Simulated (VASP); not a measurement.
Data:

```xyz
6
Lattice="-2.7884 2.7884 4.9295 2.7884 -2.7884 4.9295 2.7884 2.7884 -4.9295" Properties=species:S:1:pos:R:3 pbc="T T T"
Zn     0.0000     2.7884     2.4648
Zn     0.0000     0.0000     0.0000
Cl     1.3942     1.2950    -1.2324
Cl     1.2950     4.1825     1.2324
Cl     1.3942     1.4934     3.6972
Cl     1.4934    -1.3942     6.1619
```

Computed with PBEsol GGA, VASP's PBE PAW potentials (set 64) (plane waves; VASP). Run with 400 eV cut-off, 7×7×7 Γ-centred mesh, Gaussian smearing of 0.010 eV, potentials Zn Cl.

### Question
Give the direction-averaged independent-particle dielectric function (no local fields, no excitons; a broadening of 0.1 eV leaves a tail below the gap, and fine structure carries the noise of the k-mesh).

### Answer

```
ħω (eV)     ε₁    ε₂
-------  -----  ----
0.00      3.38  0.00
0.50      3.39  0.00
1.00      3.42  0.01
1.50      3.46  0.01
2.00      3.53  0.02
2.50      3.64  0.02
3.00      3.78  0.04
3.60      4.06  0.06
4.10      4.49  0.22
4.60      4.60  0.76
5.10      4.99  1.26
5.60      5.40  1.90
6.10      4.05  2.28
6.70      3.97  2.49
7.20      4.32  2.44
7.70      4.73  3.34
8.20      3.73  4.58
8.70      2.70  4.56
9.20      1.61  3.97
9.80      1.73  3.91
10.30     1.39  4.58
10.80     0.28  4.72
11.30    -0.91  3.52
11.80    -0.57  2.65
12.30    -0.57  2.23
12.90    -0.34  2.00
13.40    -0.42  1.88
13.90    -0.31  1.57
14.40    -0.35  1.53
14.90    -0.33  1.24
15.40    -0.15  1.16
16.00    -0.20  0.93
```
ε₂ peaks at 5.8 eV (height 2.8), 8.9 eV (height 4.8), 10.7 eV (height 4.7); ε₁(0) averages 3.38, so the electronic refractive index below the gap tends to √3.38 = 1.84.

The structure comes from a computed database's ZnCl2 entry (I-42d); how it stands against other phases isn't given here. It was relaxed first.
